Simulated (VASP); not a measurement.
Here is the system:

```
CELL_PARAMETERS angstrom
      0.00000     3.26896     3.26896
      3.26896     0.00000     3.26896
      3.26896     3.26896     0.00000
ATOMIC_POSITIONS crystal
  Sn 0.00000 0.00000 0.00000
  Sn 0.25000 0.25000 0.25000
```

Level of theory: PBEsol GGA, VASP's PBE PAW potentials (set 64) (plane waves; VASP). Settings: 500 eV cut-off, 10×10×10 Γ-centred mesh, first-order Methfessel-Paxton smearing of 0.10 eV, potentials Sn_d.

Unless said otherwise, spin-orbit coupling is left out, though it shifts the bands of the heavy elements here.

Question: Estimate the energy per atom (σ→0), band gap (on the k-mesh) with the smallest direct gap where there is one.

Answer: 
```
Item                                                        Result
------------------------  ----------------------------------------
band gap (on the k-mesh)  none (metal, semimetal or under 0.01 eV)
energy per atom (σ→0)                           -408.3 kJ/mol-atom
```

Total energies compare only between runs with the same potentials, cut-off and functional.

The compound is Sn in the diamond structure, grey tin, stable below 13 °C. It was relaxed first.
